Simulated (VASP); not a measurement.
Data:

```
CELL_PARAMETERS angstrom
      3.17202     0.00000     0.00000
     -1.58601     2.74705     0.00000
      0.00000     0.00000     5.14120
ATOMIC_POSITIONS crystal
  Mg 0.34013 0.67137 0.24861
  Mg 0.65987 0.32863 0.75139
```

All values below come from PBEsol GGA, VASP's PBE PAW potentials (set 64) (plane waves; VASP). Run with 240 eV cut-off, 6×6×6 Γ-centred mesh, Fermi-Dirac smearing of 0.27 eV, potentials Mg.

At this cut-off the stress carries a Pulay error, which pulls relaxed volumes low.

The ions, cell shape and volume are relaxed. Which structure does the run end with?

```
CELL_PARAMETERS angstrom
      3.19088    -0.00975     0.00016
     -1.60389     2.78295     0.00006
      0.00026     0.00026     5.12033
ATOMIC_POSITIONS crystal
  Mg 0.33651 0.66880 0.25008
  Mg 0.66349 0.33120 0.74992
```
Space group Cmcm (63), at a tolerance of 0.03 Å. This isn't a new phase of magnesium: the undisplaced crystal is hcp (P6₃/mmc, 194), and the run stopped at its force threshold of 0.01 eV/Å before the full symmetry came back. The small differences from a hexagonal cell are leftovers of the displaced start and the loose settings.

How do energy and volume change from the first to the last step?

The energy (σ→0) changes by -1.5 meV/atom and the volume by +1.3 %, in 8 ionic steps.

The structure comes from a computed database's Mg entry; how it stands against other phases isn't given here. In the starting cell atoms are displaced from their ideal sites. This run relaxes it. The displaced start has only inversion symmetry, which was kept. The k-mesh is coarse (spacing up to 0.38 per Å, 2π included), so the numbers may not be converged in it. The run is one of a series of settings (EDIFFG = -0.01, ENCUT = 240, IBRION = 2, ISIF = 3, ISMEAR = -1, NSW = 50, SIGMA = 0.272, KPOINTS 6×6×6 Γ-centred mesh against the base run), some of them coarse on purpose.
